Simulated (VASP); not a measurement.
Output of a VASP run:

OSZICAR:
```
       N       E                     dE             d eps       ncg     rms          rms(c)
DAV:   1     0.137993805001E+03    0.13799E+03   -0.96101E+03   448   0.127E+03
DAV:   2     0.136782507382E+01   -0.13663E+03   -0.13522E+03   484   0.341E+02
DAV:   3    -0.888619062328E+01   -0.10254E+02   -0.10135E+02   550   0.968E+01
DAV:   4    -0.905726443271E+01   -0.17107E+00   -0.17099E+00   538   0.133E+01
DAV:   5    -0.906108455472E+01   -0.38201E-02   -0.38197E-02   572   0.194E+00    0.640E+00
DAV:   6    -0.811644440572E+01    0.94464E+00   -0.25811E+00   484   0.690E+00    0.441E+00
DAV:   7    -0.807797680022E+01    0.38468E-01   -0.18046E-01   506   0.236E+00    0.180E+00
DAV:   8    -0.807110471939E+01    0.68721E-02   -0.67055E-03   502   0.868E-01    0.360E-01
DAV:   9    -0.807064208220E+01    0.46264E-03   -0.16038E-03   574   0.384E-01    0.256E-01
DAV:  10    -0.807079489216E+01   -0.15281E-03   -0.31480E-04   496   0.153E-01    0.898E-02
DAV:  11    -0.807078577761E+01    0.91146E-05   -0.29201E-05   556   0.517E-02    0.151E-02
DAV:  12    -0.807078647175E+01   -0.69414E-06   -0.10877E-06   354   0.102E-02
   1 F= -.80707865E+01 E0= -.80695130E+01  d E =-.254693E-02
```

### OUTCAR
```
------------------------ aborting loop because EDIFF is reached ----------------------------------------
  FORCE on cell =-STRESS in cart. coord.  units (eV):
  Direction    XX          YY          ZZ          XY          YZ          ZX
  --------------------------------------------------------------------------------------
  Total        3.4804593      3.4804593      3.4804593      0.0000000      0.0000000      0.0000000
  in kB       79.7395694     79.7395694     79.7395694      0.0000000      0.0000000      0.0000000
  external PRESSURE =      79.7395694 kB  Pullay stress =       0.0000000 kB
  volume of cell :       69.93
      direct lattice vectors                 reciprocal lattice vectors
     0.000000000  3.270000000  3.270000000    -0.152905199  0.152905199  0.152905199
     3.270000000  0.000000000  3.270000000     0.152905199 -0.152905199  0.152905199
     3.270000000  3.270000000  0.000000000     0.152905199  0.152905199 -0.152905199
 POSITION                                       TOTAL-FORCE (eV/Angst)
 -----------------------------------------------------------------------------------
      1.63500      1.63500      1.63500        -0.000000      0.000000      0.000000
      4.90500      4.90500      4.90500         0.000000      0.000000     -0.000000
      0.00000      0.00000      0.00000        -0.000000     -0.000000     -0.000000
 -----------------------------------------------------------------------------------
    total drift:                                0.000000     -0.000000      0.000000
  FREE ENERGIE OF THE ION-ELECTRON SYSTEM (eV)
  ---------------------------------------------------
  free  energy   TOTEN  =        -8.0707864718 eV

  energy  without entropy=       -8.0682395401  energy(sigma->0) =       -8.06951301
```
(Selected blocks of OUTCAR.)

File POSCAR:
```
Na2S
1
    0.0000000000     3.2700000000     3.2700000000
    3.2700000000     0.0000000000     3.2700000000
    3.2700000000     3.2700000000     0.0000000000
Na S
2 1
Direct
  0.2500000000   0.2500000000   0.2500000000
  0.7500000000   0.7500000000   0.7500000000
  0.0000000000   0.0000000000   0.0000000000
```

Question: Reconstruct the remaining input files.

Answer: Several could match; the one computed here: the input of the run itself, PBE GGA, plane waves, VASP's PBE PAW potentials (set 64).

**KPOINTS**
```
Automatic mesh
0
Gamma
6 6 6
0 0 0
```

**INCAR**
```
SYSTEM  =  Na2S
LASPH  =  .True.
SIGMA  =  0.05   # width (eV)
ENCUT  =  400   # plane-wave cut-off (eV)
LCHARG  =  .False.
NELECT  =  20.5
EDIFF  =  1E-6
LWAVE  =  .False.
PREC  =  Accurate
NELM  =  100
ISMEAR  =  0
GGA  =  PE   # PBE
LREAL  =  .False.   # projection in real space or not
ALGO  =  Normal   # blocked Davidson
ISIF  =  2
```

POTCAR, in this order: Na_pv S (PBE.64 set). Program: vasp_std.

The cell is charged, with a uniform compensating background.

The compound is Na2S in the antifluorite structure. The cell was not relaxed at this level. The run is one of a series of settings (NELECT = 20.5 against the base run), some of them coarse on purpose.
